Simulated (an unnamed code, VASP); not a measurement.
# ZrSe2: VASP beside the unnamed code, part 2 of 3

One calculation is typed for both programs; each brings its own data sets. How far apart do they land? The cell is taken from a series of runs on this material, whose earlier steps may have relaxed, scaled, displaced or heated it; both programs get it as it stands.

VASP 6.6.1 and the unnamed code.

So far: The structure; the unnamed code: zone-centre phonons, PBE, pair 1.

**3. VASP: zone-centre phonons, PBE, pair 1**

Level of this step: PBE; plane waves and PAW (Zr_sv, Se) (VASP).

The same cell, functional and mesh now go to VASP, with its own data sets.

Lines of VASP's logs that name or quote its potential files are left out.

File INCAR:

```
SYSTEM = ZrSe2
PREC = Accurate
ENCUT = 500
EDIFF = 1E-08
NELM = 120
ISMEAR = 0
SIGMA = 0.01
LREAL = .FALSE.
ALGO = Normal
GGA = PE
NBANDS = 18
LASPH = .TRUE.
LORBIT = 11
LWAVE = .FALSE.
LCHARG = .FALSE.
ISIF = 2
IBRION = 8
GGA_COMPAT = .FALSE.
EFERMI = MIDGAP
NELMDL = -8
KPAR = 2
```

File POSCAR:

```
ZrSe2
1.0
    3.9508476729      0.0000000000      0.0000000000
   -1.9754238365      3.2899369724      0.0000000000
    0.0000000000      0.0000000000     29.9272000000
Zr Se
1 2
Direct
    0.0000000000      0.0000000000      0.3341441899
    0.3362535415      0.6725070829      0.3858596515
    0.6637464586      0.3274929171      0.2824287283
```

File KPOINTS:

```
Automatic mesh
0
Gamma
12 12 1
0 0 0
```

Potentials, in the order of the species: Zr_sv and Se (PBE family, release 64).

Command:

```sh
mpirun -np 2 vasp_std
```

Numbers of over 12 decimals in the logs are rounded to 6 here.

What it wrote:

```text
[banner, memory and clock lines left out]
running    2 mpi-ranks, on    1 nodes
 distrk:  each k-point on    1 cores,    2 groups
 distr:  one band on    1 cores,    1 groups

 POSCAR found type information on POSCAR ZrSe
 POSCAR found :  2 types and       3 ions
 LDA part: xc-table for (Slater+PW92), standard interpolation
 POSCAR, INCAR and KPOINTS ok, starting setup
 FFT: planning ... GRIDC
 FFT: planning ... GRID_SOFT
 FFT: planning ... GRID
 WAVECAR not read
 entering main loop
       N       E                     dE             d eps       ncg     rms          rms(c)
DAV:   1     0.170547464039E+03    0.17055E+03   -0.94186E+03  1964   0.921E+02
DAV:   2     0.656720574338E+00   -0.16989E+03   -0.16598E+03  2140   0.206E+02
DAV:   3    -0.202850228456E+02   -0.20942E+02   -0.20889E+02  2694   0.685E+01
DAV:   4    -0.213728917563E+02   -0.10879E+01   -0.10860E+01  2340   0.118E+01
DAV:   5    -0.213962090758E+02   -0.23317E-01   -0.23303E-01  2476   0.196E+00
DAV:   6    -0.213965966459E+02   -0.38757E-03   -0.38746E-03  2244   0.241E-01
DAV:   7    -0.213966049875E+02   -0.83416E-05   -0.83408E-05  2398   0.337E-02
DAV:   8    -0.213966053154E+02   -0.32795E-06   -0.32782E-06  2300   0.526E-03    0.122E+01
DAV:   9    -0.196051384652E+02    0.17915E+01   -0.63671E+00  1660   0.132E+01    0.477E+00
DAV:  10    -0.195611725378E+02    0.43966E-01   -0.53559E-01  2212   0.390E+00    0.204E+00
DAV:  11    -0.195595683661E+02    0.16042E-02   -0.73518E-02  2046   0.162E+00    0.424E-01
DAV:  12    -0.195591013286E+02    0.46704E-03   -0.77481E-03  2200   0.591E-01    0.219E-01
DAV:  13    -0.195585627127E+02    0.53862E-03   -0.10706E-03  2270   0.222E-01    0.675E-02
DAV:  14    -0.195583161107E+02    0.24660E-03   -0.13120E-04  2304   0.575E-02    0.261E-02
[...]
DAV:  22    -0.195586848399E+02   -0.96127E-05   -0.43303E-07  1826   0.140E-03    0.314E-04
DAV:  23    -0.195586879509E+02   -0.31110E-05   -0.53389E-08  1848   0.550E-04    0.116E-04
DAV:  24    -0.195586899874E+02   -0.20365E-05   -0.50013E-08  1684   0.454E-04    0.707E-05
DAV:  25    -0.195586904201E+02   -0.43269E-06   -0.12745E-09  1816   0.136E-04    0.425E-05
DAV:  26    -0.195586906814E+02   -0.26132E-06   -0.27628E-10  1556   0.106E-04    0.145E-05
DAV:  27    -0.195586907169E+02   -0.35410E-07    0.13427E-09  1352   0.446E-05    0.761E-06
DAV:  28    -0.195586907326E+02   -0.15769E-07    0.14039E-09  1196   0.286E-05    0.344E-06
DAV:  29    -0.195586907358E+02   -0.31810E-08    0.14549E-09  1140   0.133E-05
   1 F= -.19558691E+02 E0= -.19558691E+02  d E =0.000000E+00
 Linear response reoptimize wavefunctions to high precision
DAV:   1    -0.195586907370E+02   -0.12037E-08    0.14566E-09  1278   0.663E-06
DAV:   2    -0.195586907370E+02   -0.10004E-10    0.14672E-09  1030   0.248E-06
DAV:   3    -0.195586907370E+02   -0.16371E-10    0.14646E-09  1002   0.147E-06
 Linear response DOF=           6
 Linear response progress:
  Degree of freedom:   1/  6
       N       E                     dE             d eps       ncg     rms          rms(c)
RMM:   1    -0.718225852445E+00   -0.71823E+00    0.31133E+00  1749   0.146E+01
RMM:   2    -0.669809247899E+00    0.48417E-01   -0.20849E-01  2472   0.275E+00    0.214E-01
RMM:   3    -0.672140447906E+00   -0.23312E-02   -0.37485E-02  2911   0.864E-01    0.874E-02
RMM:   4    -0.674591751869E+00   -0.24513E-02   -0.78646E-03  3647   0.300E-01    0.549E-02
RMM:   5    -0.674947412809E+00   -0.35566E-03   -0.63892E-04  3617   0.104E-01    0.201E-02
RMM:   6    -0.674911745931E+00    0.35667E-04   -0.13158E-04  3727   0.520E-02    0.361E-03
RMM:   7    -0.674898830897E+00    0.12915E-04   -0.43603E-05  3895   0.266E-02    0.162E-03
RMM:   8    -0.674903594484E+00   -0.47636E-05   -0.17722E-05  3998   0.156E-02    0.106E-03
RMM:   9    -0.674912420999E+00   -0.88265E-05   -0.19411E-05  3920   0.101E-02    0.185E-04
RMM:  10    -0.674912893810E+00   -0.47281E-06   -0.13174E-05  4072   0.694E-03    0.213E-04
RMM:  11    -0.674913364235E+00   -0.47042E-06   -0.10869E-05  4148   0.516E-03    0.280E-04
RMM:  12    -0.674913063878E+00    0.30036E-06   -0.70452E-06  4141   0.406E-03    0.293E-04
RMM:  13    -0.674913168461E+00   -0.10458E-06   -0.47930E-06  4103   0.329E-03    0.324E-04
RMM:  14    -0.674913191494E+00   -0.23033E-07   -0.44743E-06  3965   0.276E-03    0.307E-04
[...]
N       E                     dE             d eps       ncg     rms          rms(c)
RMM:   1    -0.715196978197E+00   -0.71520E+00    0.31762E+00  1716   0.148E+01
RMM:   2    -0.666178765538E+00    0.49018E-01   -0.21468E-01  2497   0.281E+00    0.212E-01
RMM:   3    -0.668280811226E+00   -0.21020E-02   -0.36368E-02  3040   0.877E-01    0.867E-02
RMM:   4    -0.670624526110E+00   -0.23437E-02   -0.76322E-03  3730   0.305E-01    0.536E-02
RMM:   5    -0.670981073663E+00   -0.35655E-03   -0.66381E-04  3703   0.107E-01    0.196E-02
RMM:   6    -0.670957926983E+00    0.23147E-04   -0.13098E-04  3815   0.528E-02    0.323E-03
RMM:   7    -0.670944238143E+00    0.13689E-04   -0.43561E-05  4045   0.276E-02    0.165E-03
RMM:   8    -0.670948885062E+00   -0.46469E-05   -0.24403E-05  4095   0.167E-02    0.103E-03
RMM:   9    -0.670957103433E+00   -0.82184E-05   -0.20248E-05  4079   0.111E-02    0.284E-04
[...]
RMM:  15    -0.810878551929E+00    0.78088E-06   -0.30904E-05  4041   0.187E-03    0.404E-05
RMM:  16    -0.810878017972E+00    0.53396E-06   -0.28201E-05  3947   0.167E-03    0.214E-05
RMM:  17    -0.810877625375E+00    0.39260E-06   -0.24901E-05  4021   0.150E-03    0.203E-05
RMM:  18    -0.810877308392E+00    0.31698E-06   -0.23735E-05  4121   0.136E-03    0.287E-05
RMM:  19    -0.810877619789E+00   -0.31140E-06   -0.21375E-05  3913   0.124E-03    0.706E-05
RMM:  20    -0.810876925980E+00    0.69381E-06   -0.20168E-05  3491   0.117E-03    0.526E-05
RMM:  21    -0.810876644315E+00    0.28166E-06   -0.18687E-05  3853   0.106E-03    0.572E-05
RMM:  22    -0.810876369283E+00    0.27503E-06   -0.17496E-05  3803   0.980E-04    0.612E-05
 first order change of Fermi-energy   0.68064E-03
 force on displaced ion       1 direction 3 :   0.000  -0.824 -11.982
 Linear response progress:
  Degree of freedom:   4/  6
       N       E                     dE             d eps       ncg     rms          rms(c)
RMM:   1    -0.877733246393E-01   -0.87773E-01   -0.16278E-02  6852   0.129E+00
RMM:   2    -0.807708026143E-01    0.70025E-02   -0.74503E-03  5240   0.395E-01    0.909E-02
RMM:   3    -0.811527520252E-01   -0.38195E-03   -0.10520E-03  5648   0.135E-01    0.523E-02
RMM:   4    -0.816388561989E-01   -0.48610E-03   -0.35012E-04  5608   0.845E-02    0.112E-02
RMM:   5    -0.816556446661E-01   -0.16788E-04   -0.11756E-04  6231   0.352E-02    0.644E-03
RMM:   6    -0.816616775849E-01   -0.60329E-05   -0.22500E-05  6417   0.149E-02    0.323E-03
RMM:   7    -0.816770112134E-01   -0.15334E-04   -0.75503E-06  6470   0.711E-03    0.202E-03
RMM:   8    -0.816781382404E-01   -0.11270E-05   -0.11101E-05  6781   0.361E-03    0.507E-04
RMM:   9    -0.816819544946E-01   -0.38163E-05    0.79454E-06  6740   0.185E-03    0.262E-04
RMM:  10    -0.816809278193E-01    0.10267E-05   -0.14982E-06  7032   0.917E-04    0.989E-05
RMM:  11    -0.816811906323E-01   -0.26281E-06    0.19203E-06  7003   0.485E-04    0.422E-05
RMM:  12    -0.816811408509E-01    0.49781E-07   -0.60823E-07  7205   0.259E-04    0.152E-05
RMM:  13    -0.816811219189E-01    0.18932E-07    0.61207E-07  7094   0.140E-04    0.183E-05
RMM:  14    -0.816811536375E-01   -0.31719E-07   -0.32981E-07  7105   0.811E-05    0.766E-06
RMM:  15    -0.816811791978E-01   -0.25560E-07    0.24096E-07  7208   0.491E-05    0.331E-06
RMM:  16    -0.816811824314E-01   -0.32336E-08   -0.62017E-08  7099   0.300E-05    0.267E-06
 first order change of Fermi-energy  -0.37686E-03
 force on displaced ion       2 direction 1 :  -3.162   0.008   0.000
 Linear response progress:
  Degree of freedom:   5/  6
       N       E                     dE             d eps       ncg     rms          rms(c)
RMM:   1    -0.870436643107E-01   -0.87044E-01   -0.17730E-02  3994   0.130E+00
RMM:   2    -0.800392459387E-01    0.70044E-02   -0.77332E-03  3059   0.398E-01    0.902E-02
RMM:   3    -0.804264293104E-01   -0.38718E-03   -0.11691E-03  3339   0.137E-01    0.525E-02
RMM:   4    -0.809096620180E-01   -0.48323E-03   -0.34743E-04  3249   0.843E-02    0.109E-02
RMM:   5    -0.809259223195E-01   -0.16260E-04   -0.11125E-04  3667   0.343E-02    0.664E-03
RMM:   6    -0.809315638761E-01   -0.56416E-05   -0.22455E-05  3784   0.152E-02    0.306E-03
RMM:   7    -0.809453980243E-01   -0.13834E-04   -0.57892E-06  3853   0.717E-03    0.168E-03
RMM:   8    -0.809480518985E-01   -0.26539E-05   -0.11339E-05  3937   0.372E-03    0.518E-04
RMM:   9    -0.809498633959E-01   -0.18115E-05    0.81904E-06  4077   0.195E-03    0.287E-04
RMM:  10    -0.809506093546E-01   -0.74596E-06   -0.32464E-06  4033   0.105E-03    0.745E-05
RMM:  11    -0.809503044213E-01    0.30493E-06    0.30441E-06  4109   0.579E-04    0.764E-05
RMM:  12    -0.809505066804E-01   -0.20226E-06   -0.15871E-06  4061   0.331E-04    0.205E-05
RMM:  13    -0.809505096474E-01   -0.29670E-08    0.74327E-07  4074   0.191E-04    0.197E-05
RMM:  14    -0.809504493729E-01    0.60274E-07   -0.40491E-07  4064   0.109E-04    0.823E-06
RMM:  15    -0.809505145232E-01   -0.65150E-07    0.15591E-07  3922   0.700E-05    0.773E-06
RMM:  16    -0.809505416368E-01   -0.27114E-07   -0.69527E-08  4115   0.450E-05    0.102E-05
RMM:  17    -0.809505093960E-01    0.32241E-07    0.61018E-08  4044   0.298E-05    0.362E-06
RMM:  18    -0.809505040297E-01    0.53662E-08   -0.45714E-08  4130   0.210E-05    0.167E-06
 first order change of Fermi-energy  -0.86510E-01
 force on displaced ion       2 direction 2 :   0.000  -3.397  -0.376
 Linear response progress:
  Degree of freedom:   6/  6
       N       E                     dE             d eps       ncg     rms          rms(c)
RMM:   1    -0.121498753951E+00   -0.12150E+00   -0.80601E-03  3948   0.128E+00
RMM:   2    -0.114142239239E+00    0.73565E-02   -0.69486E-03  3067   0.387E-01    0.138E-01
RMM:   3    -0.114219341777E+00   -0.77103E-04   -0.70558E-04  3048   0.130E-01    0.957E-02
RMM:   4    -0.114350585667E+00   -0.13124E-03   -0.25876E-04  3445   0.671E-02    0.298E-02
RMM:   5    -0.114396496326E+00   -0.45911E-04   -0.75668E-05  3678   0.350E-02    0.875E-03
RMM:   6    -0.114374658658E+00    0.21838E-04   -0.20799E-05  3860   0.166E-02    0.435E-03
RMM:   7    -0.114365160210E+00    0.94984E-05   -0.56854E-06  3745   0.894E-03    0.107E-03
RMM:   8    -0.114365040274E+00    0.11994E-06    0.28092E-06  3965   0.450E-03    0.568E-04
RMM:   9    -0.114365233190E+00   -0.19292E-06    0.24168E-06  3895   0.238E-03    0.221E-04
RMM:  10    -0.114364937066E+00    0.29612E-06    0.58937E-06  4086   0.124E-03    0.106E-04
RMM:  11    -0.114364314901E+00    0.62216E-06    0.95866E-07  3938   0.703E-04    0.707E-05
RMM:  12    -0.114363714278E+00    0.60062E-06    0.28932E-07  3747   0.467E-04    0.489E-05
RMM:  13    -0.114363734861E+00   -0.20584E-07    0.84619E-07  3976   0.256E-04    0.340E-05
RMM:  14    -0.114363747481E+00   -0.12620E-07    0.48105E-07  3752   0.162E-04    0.115E-05
RMM:  15    -0.114363732693E+00    0.14788E-07    0.17765E-07  3986   0.937E-05    0.771E-06
RMM:  16    -0.114363781934E+00   -0.49241E-07    0.25145E-08  3854   0.600E-05    0.487E-06
RMM:  17    -0.114363796256E+00   -0.14322E-07   -0.74209E-09  3938   0.372E-05    0.383E-06
RMM:  18    -0.114363809358E+00   -0.13102E-07    0.74952E-08  3609   0.307E-05    0.167E-06
RMM:  19    -0.114363811398E+00   -0.20400E-08   -0.66034E-08  3849   0.212E-05    0.113E-06
 first order change of Fermi-energy  -0.22782E+00
 force on displaced ion       2 direction 3 :   0.000  -0.357  -7.562
 Linear response finished
```

From OUTCAR (step 3):

```text
ion  position               nearest neighbor table
   1  0.000  0.000  0.334-   2 2.70   3 2.70   2 2.73   3 2.73   3 2.73   2 2.73
   2  0.336  0.673  0.386-   1 2.70   1 2.73   1 2.73
   3  0.664  0.327  0.282-   1 2.70   1 2.73   1 2.73

  LATTYP: Found a base centered orthorhombic cell.
 ALAT       =     3.9508476729
 B/A-ratio  =     1.6654334689
 C/A-ratio  =     7.5748807541

 Subroutine GETGRP returns: Found  4 space group operations
 (whereof  2 operations were pure point group operations)

The static configuration has the point symmetry C_1h.
 The point group associated with its full space group is C_2h.

 Found     43 irreducible k-points:

   k-points           NKPTS =     43   k-points in BZ     NKDIM =     43   number of bands    NBANDS=     18

   dimension x,y,z NGX =    30 NGY =   28 NGZ =  224
   dimension x,y,z NGXF=    60 NGYF=   56 NGZF=  448

   ENCUT  =  500.0 eV  36.75 Ry    6.06 a.u.   7.20  7.00 54.56*2*pi/ulx,y,z

   NELECT =      24.0000    total number of electrons

 k-points in reciprocal lattice and weights: Automatic mesh
   0.00000000  0.00000000  0.00000000       0.007
   0.08333333  0.00000000  0.00000000       0.028
   0.16666667 -0.00000000  0.00000000       0.028
   0.25000000 -0.00000000  0.00000000       0.028
   0.33333333 -0.00000000  0.00000000       0.028
   0.41666667 -0.00000000  0.00000000       0.028
   0.50000000 -0.00000000  0.00000000       0.014
   0.00000000  0.08333333  0.00000000       0.014
   0.08333333  0.08333333  0.00000000       0.028
[...]
0.16666667  0.41666667  0.00000000       0.014
   0.00000000  0.50000000  0.00000000       0.007

 average (electrostatic) potential at core
       1 -88.2972       2 -61.1983       3 -61.1983

  Total       -1.8137663     -0.3580235      0.0361185      0.0000000      0.0021972     -0.0000000
  in kB       -7.4704704     -1.4746136      0.1487636      0.0000000      0.0090498     -0.0000000
  external PRESSURE =      -2.9321068 kB  Pullay stress =       0.0000000 kB

  energy-cutoff  :      500.00
  volume of cell :      388.99
      direct lattice vectors                 reciprocal lattice vectors
     3.950847673  0.000000000  0.000000000     0.253110239  0.151978595  0.000000000
    -1.975423837  3.289936972  0.000000000     0.000000000  0.303957191  0.000000000
     0.000000000  0.000000000 29.927200000     0.000000000  0.000000000  0.033414419

 POSITION                                       TOTAL-FORCE (eV/Angst)
 -----------------------------------------------------------------------------------
      0.00000      0.00000     10.00000         0.000000      0.000000      0.000000
      0.00000      2.21251     11.54770        -0.000000      0.000669      0.014834
      1.97542      1.07743      8.45230         0.000000     -0.000669     -0.014834
 -----------------------------------------------------------------------------------
    total drift:                               -0.000001     -0.000001     -0.000010

 Eigenvectors and eigenvalues of the dynamical matrix
 ----------------------------------------------------

   1 f  =    7.136980 THz    44.842970 2PiTHz  238.064036 cm-1    29.516165 meV
             X         Y         Z           dx          dy          dz
      0.000000  0.000000 10.000000     0.000000   -0.067474   -0.793346
      0.000000  2.212506 11.547699    -0.000000    0.036300    0.426272
      1.975424  1.077431  8.452301    -0.000000    0.036300    0.426272

   2 f  =    5.325927 THz    33.463789 2PiTHz  177.653815 cm-1    22.026256 meV
             X         Y         Z           dx          dy          dz
      0.000000  0.000000 10.000000    -0.000000   -0.000000   -0.000000
      0.000000  2.212506 11.547699    -0.000000    0.064703    0.704140
      1.975424  1.077431  8.452301     0.000000   -0.064703   -0.704140

   3 f  =    4.212747 THz    26.469472 2PiTHz  140.522123 cm-1    17.422515 meV
             X         Y         Z           dx          dy          dz
      0.000000  0.000000 10.000000    -0.000000   -0.000000    0.000000
      0.000000  2.212506 11.547699    -0.000000    0.704140   -0.064703
      1.975424  1.077431  8.452301     0.000000   -0.704140    0.064703

   4 f  =    4.113896 THz    25.848368 2PiTHz  137.224785 cm-1    17.013697 meV
             X         Y         Z           dx          dy          dz
      0.000000  0.000000 10.000000     0.000000   -0.000000    0.000000
      0.000000  2.212506 11.547699    -0.707107   -0.000000    0.000000
      1.975424  1.077431  8.452301     0.707107    0.000000   -0.000000

   5 f  =    3.043279 THz    19.121485 2PiTHz  101.512854 cm-1    12.585984 meV
             X         Y         Z           dx          dy          dz
      0.000000  0.000000 10.000000    -0.000000    0.813561   -0.067340
      0.000000  2.212506 11.547699     0.000000   -0.406780    0.036364
      1.975424  1.077431  8.452301     0.000000   -0.406780    0.036364

   6 f  =    2.766194 THz    17.380507 2PiTHz   92.270289 cm-1    11.440053 meV
             X         Y         Z           dx          dy          dz
      0.000000  0.000000 10.000000    -0.808207   -0.000000    0.000000
      0.000000  2.212506 11.547699     0.416414    0.000000   -0.000000
      1.975424  1.077431  8.452301     0.416414    0.000000   -0.000000

   7 f/i=    0.000767 THz     0.004821 2PiTHz    0.025593 cm-1     0.003173 meV
             X         Y         Z           dx          dy          dz
      0.000000  0.000000 10.000000     0.000000   -0.003449    0.605008
      0.000000  2.212506 11.547699     0.000000   -0.003197    0.562998
      1.975424  1.077431  8.452301     0.000000   -0.003197    0.562998

   8 f/i=    0.055883 THz     0.351125 2PiTHz    1.864064 cm-1     0.231114 meV
             X         Y         Z           dx          dy          dz
      0.000000  0.000000 10.000000     0.588899    0.000000   -0.000000
      0.000000  2.212506 11.547699     0.571488    0.000000   -0.000000
      1.975424  1.077431  8.452301     0.571488    0.000000   -0.000000

   9 f/i=    0.104405 THz     0.655994 2PiTHz    3.482566 cm-1     0.431783 meV
             X         Y         Z           dx          dy          dz
      0.000000  0.000000 10.000000     0.000000   -0.577542   -0.005786
      0.000000  2.212506 11.547699     0.000000   -0.577237   -0.001938
      1.975424  1.077431  8.452301     0.000000   -0.577237   -0.001938

 ELASTIC MODULI CONTR FROM IONIC RELAXATION (kBar)
 Direction    XX          YY          ZZ          XY          YZ          ZX
 --------------------------------------------------------------------------------
 XX         -70.9514    -49.3663   -104.3031      0.0000     32.2129     -0.0000
 YY         -49.3663    -79.3232   -107.1158      0.0000    -47.5552      0.0000
 ZZ        -104.3031   -107.1158   -179.8644      0.0000     -6.3856      0.0000
 XY           0.0000      0.0000      0.0000    -10.1447      0.0000     32.0566
 YZ          32.2129    -47.5552     -6.3856      0.0000   -123.4747      0.0000
 ZX          -0.0000      0.0000      0.0000     32.0566      0.0000   -101.2963
 --------------------------------------------------------------------------------
```

**4. Comparison**

Known differences besides the potentials themselves: fixed occupations in the unnamed code, narrow Gaussian smearing in VASP; the unnamed code cuts the interaction across the vacuum, VASP repeats the sheet without a dipole correction; the data sets hold 44 valence electrons in the unnamed code (on its PAW soft_1 files) and 24 in VASP; the cutoff is 420 eV in the unnamed code and 500 eV in VASP. Total energies have different zeros and are not compared.

Compared:

```
             quantity  unnamed  VASP  difference
optical mode 1 (cm⁻¹)    89.2   92.3     -3.36 %
optical mode 2 (cm⁻¹)    95.6  101.5     -5.82 %
optical mode 3 (cm⁻¹)   136.9  137.2     -0.27 %
optical mode 4 (cm⁻¹)   140.2  140.5     -0.26 %
optical mode 5 (cm⁻¹)   177.4  177.7     -0.11 %
optical mode 6 (cm⁻¹)   238.0  238.1     -0.03 %
```

Modes are paired by rising frequency, not by their patterns, so a pair may set unlike modes beside each other; they are those without the splitting of longitudinal modes. Where the cell holds vacuum, a pressure given here is an average over it and none of the material.

(Part 2 of 3 ends here.)

[Lines on the potential files, build, host, timing and source positions are cut from VASP's logs without a mark.]

[Logs are printed without paths, hosts, clocks, repeated set-up lines and the standing remarks that a program may print on its own settings, such as how far it seeks lower states.]

[Hosts, paths, dates, database ids (printed as entryN), source tags and the programs' standing remarks are cut or masked in the printed files.]

[VASP runs that did not converge can be left out without a line of their own.]
